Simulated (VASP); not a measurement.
All values below come from PBEsol GGA, VASP's PBE PAW potentials (set 64) (plane waves; VASP).

The input files of a VASP run:

POSCAR:
```
TaAs
3.0000090
  0.9999999862   0.0000000000   0.0000000000
 -0.4999999931   0.8660253757   0.0000000000
  0.0000000000   0.0000000000   3.0921300894
Ta As
2 2
Cart
 -0.0000005000   0.5773505391   0.1465582245
  0.5000004931   0.2886748366   1.6926232692
 -0.0000005000   0.5773505391   1.0129905590
  0.5000004931   0.2886748366   2.5590556037
```

INCAR:
```
# general
SYSTEM  = TaAs
PREC    = Accurate
ENCUT   = 400   # plane-wave cut-off (eV)
LREAL   = .False.
LASPH   = .True.
ICHARG  = 11   # fixed density

# electronic loop
EDIFF   = 1E-7
NELM    = 100   # most electronic steps
ALGO    = Normal   # blocked Davidson
LMAXMIX = 6   # l cut-off of mixed one-centre charges

# smearing
ISMEAR  = 0   # Gaussian
SIGMA   = 0.05   # width (eV)

# functional
GGA     = PS   # PBEsol

# output
LWAVE   = .False.
LCHARG  = .False.
LORBIT  = 11
```

KPOINTS:
```
k-points along high-symmetry lines
10
Line-mode
Reciprocal
  0.000000   0.000000   0.000000 ! GAMMA
  0.500000  -0.000000   0.000000 ! M

  0.500000  -0.000000   0.000000 ! M
  0.333333   0.333333   0.000000 ! K

  0.333333   0.333333   0.000000 ! K
  0.000000   0.000000   0.000000 ! GAMMA

  0.000000   0.000000   0.000000 ! GAMMA
  0.000000   0.000000   0.500000 ! A

  0.000000   0.000000   0.500000 ! A
  0.500000  -0.000000   0.500000 ! L

  0.500000  -0.000000   0.500000 ! L
  0.333333   0.333333   0.500000 ! H

  0.333333   0.333333   0.500000 ! H
  0.000000   0.000000   0.500000 ! A

  0.500000  -0.000000   0.500000 ! L
  0.500000  -0.000000   0.000000 ! M

  0.333333   0.333333   0.500000 ! H
  0.333333   0.333333   0.000000 ! K
```

POTCAR, in this order: Ta_pv As (PBE.64 set). Program: vasp_std. Read from the step before: CHGCAR.

What VASP printed:

**OSZICAR**
```
       N       E                     dE             d eps       ncg     rms          rms(c)
DAV:   1     0.204408026931E+03    0.20441E+03   -0.14963E+04  3656   0.126E+03
DAV:   2    -0.258347623415E+02   -0.23024E+03   -0.22507E+03  4220   0.345E+02
DAV:   3    -0.351538293880E+02   -0.93191E+01   -0.88348E+01  4812   0.605E+01
DAV:   4    -0.353610442402E+02   -0.20721E+00   -0.20290E+00  4412   0.776E+00
DAV:   5    -0.353667980315E+02   -0.57538E-02   -0.57384E-02  4744   0.102E+00
DAV:   6    -0.353669174656E+02   -0.11943E-03   -0.11940E-03  4520   0.130E-01
DAV:   7    -0.353669197859E+02   -0.23204E-05   -0.23204E-05  4680   0.161E-02
DAV:   8    -0.353669198296E+02   -0.43667E-07   -0.43293E-07  3828   0.214E-03
   1 F= -.35366920E+02 E0= -.35360673E+02  d E =-.124945E-01
```

OUTCAR:
```
 val. band max:        6.5262390821   @ k =   0.4444   0.1111   0.0000

 cond. band min:       6.5683390353   @ k =   0.4630   0.0741   0.0000



 k-point     1 :       0.0000    0.0000    0.0000
  band No.  band energies     occupation
      1     -28.2280      2.00000
      2     -28.2166      2.00000
      3     -27.6159      2.00000
      4     -27.6159      2.00000
      5     -27.6154      2.00000
      6     -27.6154      2.00000
      7      -7.7987      2.00000
      8      -7.0581      2.00000
      9      -1.4514      2.00000
     10       0.9271      2.00000
     11       2.9747      2.00000
     12       3.6780      2.00000
     13       6.5767      0.62452
     14       6.5767      0.62450
     15       6.6345      0.03350
     16       6.6345      0.03350
     17       8.4428      0.00000
     18       8.4429      0.00000
     19       9.1607      0.00000
     20       9.1609      0.00000

 k-point     2 :       0.0556    0.0000    0.0000
  band No.  band energies     occupation
      1     -28.2242      2.00000
      2     -28.2130      2.00000
      3     -27.6396      2.00000
      4     -27.6392      2.00000
      5     -27.6213      2.00000
      6     -27.6209      2.00000
      7      -7.7335      2.00000
      8      -7.0020      2.00000
      9      -1.3584      2.00000
     10       1.0155      2.00000
     11       2.9935      2.00000
     12       3.7375      2.00000
     13       6.4308      1.99972
     14       6.4821      1.97102
     15       6.6523      0.00854
     16       6.7206      0.00001
     17       8.2457      0.00000
     18       8.3490      0.00000
     19       8.8592      0.00000
     20       9.1140      0.00000

 k-point     3 :       0.1111    0.0000    0.0000
  band No.  band energies     occupation
      1     -28.2133      2.00000
      2     -28.2026      2.00000
      3     -27.7075      2.00000
      4     -27.7071      2.00000
      5     -27.6369      2.00000
      6     -27.6364      2.00000
...
```

The bands cross the Fermi level, so this is a metal: the "val. band max" and "cond. band min" printed are only the sampled levels next to the Fermi level, not the edges of a gap. The density is held fixed in this step, so its total energy and stress have no physical meaning. Unless said otherwise, spin-orbit coupling is left out, though it shifts the bands of the heavy elements here.

The structure was generated: TaAs was put into the wurtzite type (P6_3mc), which need not be its known phase. It was relaxed first, which changed the volume by -51 %.
